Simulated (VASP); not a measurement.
Here is the system:

```
Y
1.0
    1.82839    -3.16686     0.00000
    1.82839     3.16686     0.00000
    0.00000     0.00000     5.64381
Y
2
Direct
  0.31754   0.68246   0.25000
  0.66667   0.33333   0.75000
```

Method: PBE GGA, VASP's PBE PAW potentials (set 64) (plane waves; VASP 6.6.1). Settings: 480 eV cut-off, 10×10×6 Γ-centred mesh, first-order Methfessel-Paxton smearing of 0.10 eV, potentials Y_sv.

### Question
Give the force on each atom (eV/Å).

### Answer

| atom | Fx | Fy | Fz |
|---|---|---|---|
| Y1 | 0.000 | -0.128 | 0.000 |
| Y2 | 0.000 | 0.128 | 0.000 |

### Question
Give the stress tensor in GPa (positive for a compressed cell).

### Answer

```
 0.34   0.00   0.00
 0.00  -0.37   0.00
 0.00   0.00   0.09
```
The pressure is its mean diagonal, 0.02 GPa.

The compound is Y in the hcp structure. This cell was strained or had an atom moved on purpose.
